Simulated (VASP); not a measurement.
A convergence study with VASP on ZnSe (zinc blende): one setting is varied, all else stays as given below, so the limit is that of these other settings.

```xyz
2
Lattice="0.0000 2.8350 2.8350 2.8350 0.0000 2.8350 2.8350 2.8350 0.0000" Properties=species:S:1:pos:R:3 pbc="T T T"
Zn     0.0000     0.0000     0.0000
Se     1.4175     1.4175     1.4175
```

Method: PBEsol GGA, VASP's PBE PAW potentials (set 64) (plane waves; VASP). The tightest run used: 550 eV cut-off, 17×17×17 Γ-centred mesh, Gaussian smearing of 0.050 eV, potentials Zn Se.

| setting | E (eV/atom) | pressure (GPa) | irreducible k-points |
|---|---|---|---|
| 1×1×1 mesh | 3.4839 | 46.27 | 1 |
| 2×2×2 mesh | -2.6260 | 4.98 | 3 |
| 3×3×3 mesh | -3.2384 | 0.40 | 4 |
| 4×4×4 mesh | -3.3499 | -0.61 | 8 |

Question: These are the cheaper rows. Estimate the results at 17×17×17 mesh, and how far the last row shown lies from them.

Answer: 
```json
[
 {"quantity": "E (eV/atom)", "tightest run": "-3.3860", "last row shown is off by": "0.0361"},
 {"quantity": "pressure (GPa)", "tightest run": "-0.96", "last row shown is off by": "0.35"}
]
```

The compound is ZnSe in the zinc blende structure. The cell was not relaxed at this level.
